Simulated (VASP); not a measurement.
Calculation: PBEsol GGA, VASP's PBE PAW potentials (set 64) (plane waves; VASP 6.6.1).

VASP input:

### POSCAR
```
SiC
1
    1.5700143450    -2.7193446991     0.0000000000
    1.5700143450     2.7193446991     0.0000000000
    0.0000000000     0.0000000000    10.2793605000
Si C
4 4
Direct
  0.0000000000   0.0000000000   0.0003045880
  0.0000000000   0.0000000000   0.5003045880
  0.6666670000   0.3333330000   0.7502429382
  0.3333330000   0.6666670000   0.2502429382
  0.0000000000   0.0000000000   0.8128435970
  0.0000000000   0.0000000000   0.3128435970
  0.6666670000   0.3333330000   0.5622388768
  0.3333330000   0.6666670000   0.0622388768
```

**KPOINTS**
```
Automatic mesh
0
Gamma
9 9 3
0 0 0
```

INCAR:
```
# general
SYSTEM  =  SiC
PREC    =  Accurate
ENCUT   =  620
LREAL   =  .FALSE.
LASPH   =  .TRUE.

# electronic loop
EDIFF   =  1E-6
NELM    =  100
ALGO    =  Normal

# smearing
ISMEAR  =  0
SIGMA   =  0.05

# functional
GGA     =  PS

# ions
IBRION  =  2
NSW     =  40
ISIF    =  4
EDIFFG  =  -0.005

# output
LWAVE   =  .FALSE.
LCHARG  =  .FALSE.
```

POTCAR, in this order: Si C (PBE.64 set). Program: vasp_std.

The run wrote:

OSZICAR:
```
       N       E                     dE             d eps       ncg     rms          rms(c)
DAV:   1     0.105180285718E+03    0.10518E+03   -0.16213E+04  1008   0.155E+03
DAV:   2    -0.611503201291E+02   -0.16633E+03   -0.15721E+03  1419   0.237E+02
DAV:   3    -0.698769645834E+02   -0.87266E+01   -0.86735E+01  1238   0.556E+01
DAV:   4    -0.700388261042E+02   -0.16186E+00   -0.16143E+00  1257   0.845E+00
DAV:   5    -0.700430346200E+02   -0.42085E-02   -0.42068E-02  1213   0.132E+00    0.163E+01
DAV:   6    -0.637357415375E+02    0.63073E+01   -0.21950E+01  1188   0.220E+01    0.726E+00
DAV:   7    -0.635449741912E+02    0.19077E+00   -0.14538E+00  1390   0.612E+00    0.312E+00
DAV:   8    -0.634946726227E+02    0.50302E-01   -0.93011E-02  1188   0.175E+00    0.785E-01
DAV:   9    -0.634901981655E+02    0.44745E-02   -0.11031E-02  1213   0.610E-01    0.160E-01
DAV:  10    -0.634904394845E+02   -0.24132E-03   -0.90020E-04  1248   0.172E-01    0.686E-02
DAV:  11    -0.634904466257E+02   -0.71412E-05   -0.10909E-04  1228   0.679E-02    0.135E-02
DAV:  12    -0.634904476523E+02   -0.10266E-05   -0.45739E-06  1197   0.137E-02    0.503E-03
DAV:  13    -0.634904481425E+02   -0.49016E-06   -0.39950E-07   814   0.378E-03
   1 F= -.63490448E+02 E0= -.63490448E+02  d E =-.634904E+02
       N       E                     dE             d eps       ncg     rms          rms(c)
DAV:   1    -0.634904773814E+02   -0.29729E-04   -0.51985E-03  1118   0.485E-01    0.298E-02
DAV:   2    -0.634904716243E+02    0.57571E-05   -0.16997E-04  1243   0.842E-02    0.162E-02
DAV:   3    -0.634904619259E+02    0.96984E-05   -0.15706E-05  1248   0.278E-02    0.590E-03
DAV:   4    -0.634904611459E+02    0.78001E-06   -0.62005E-06  1171   0.152E-02
   2 F= -.63490461E+02 E0= -.63490461E+02  d E =-.130034E-04
       N       E                     dE             d eps       ncg     rms          rms(c)
DAV:   1    -0.634904746503E+02   -0.12724E-04   -0.83819E-04  1098   0.194E-01    0.116E-02
DAV:   2    -0.634904733823E+02    0.12681E-05   -0.27642E-05  1243   0.340E-02    0.654E-03
DAV:   3    -0.634904717029E+02    0.16794E-05   -0.25646E-06  1008   0.115E-02    0.235E-03
DAV:   4    -0.634904715715E+02    0.13138E-06   -0.11614E-06   686   0.674E-03
   3 F= -.63490472E+02 E0= -.63490472E+02  d E =-.234290E-04
```

**OUTCAR**
```
------------------------ aborting loop because EDIFF is reached ----------------------------------------
  FORCE on cell =-STRESS in cart. coord.  units (eV):
  Direction    XX          YY          ZZ          XY          YZ          ZX
  --------------------------------------------------------------------------------------
  Total       -6.3872699     -6.3872703     -6.3980422      0.0000000      0.0000000      0.0000000
  in kB     -116.5901540   -116.5901610   -116.7867862      0.0000000      0.0000000      0.0000000
  external PRESSURE =    -116.6557004 kB  Pullay stress =       0.0000000 kB
  volume of cell :       87.77
      direct lattice vectors                 reciprocal lattice vectors
     1.569873319 -2.719100432  0.000000000     0.318497037 -0.183884344  0.000000000
     1.569873319  2.719100432  0.000000000     0.318497037  0.183884344  0.000000000
     0.000000000  0.000000000 10.281207439    -0.000000000  0.000000000  0.097264840
  FREE ENERGIE OF THE ION-ELECTRON SYSTEM (eV)
  ---------------------------------------------------
  free  energy   TOTEN  =       -63.4904715715 eV

  energy  without entropy=      -63.4904715715  energy(sigma->0) =      -63.49047157

 reached required accuracy - stopping structural energy minimisation
```
(Selected blocks of OUTCAR.)

**CONTCAR**
```
SiC
   1.00000000000000
     1.5698733194010117   -2.7191004316572034    0.0000000000000000
     1.5698733194010117    2.7191004316572034    0.0000000000000000
     0.0000000000000000    0.0000000000000000   10.2812074385246532
  Si              C
     4     4
Direct
     0.0000000000000000    0.0000000000000000    0.0002932477634455
     0.0000000000000000    0.0000000000000000    0.5002932477634456
     0.6666669999999968    0.3333330000000032    0.7502922806811747
     0.3333330000000032    0.6666669999999968    0.2502922806811748
     0.0000000000000000    0.0000000000000000    0.8128498211641347
     0.0000000000000000    0.0000000000000000    0.3128498211641348
     0.6666669999999968    0.3333330000000032    0.5621946503912459
     0.3333330000000032    0.6666669999999968    0.0621946503912459
```

The compound is SiC in the 4h structure. This cell is one point of a volume scan, at 1.06 of the reference volume. Symmetry was kept, so distortions that lower it aren't found.
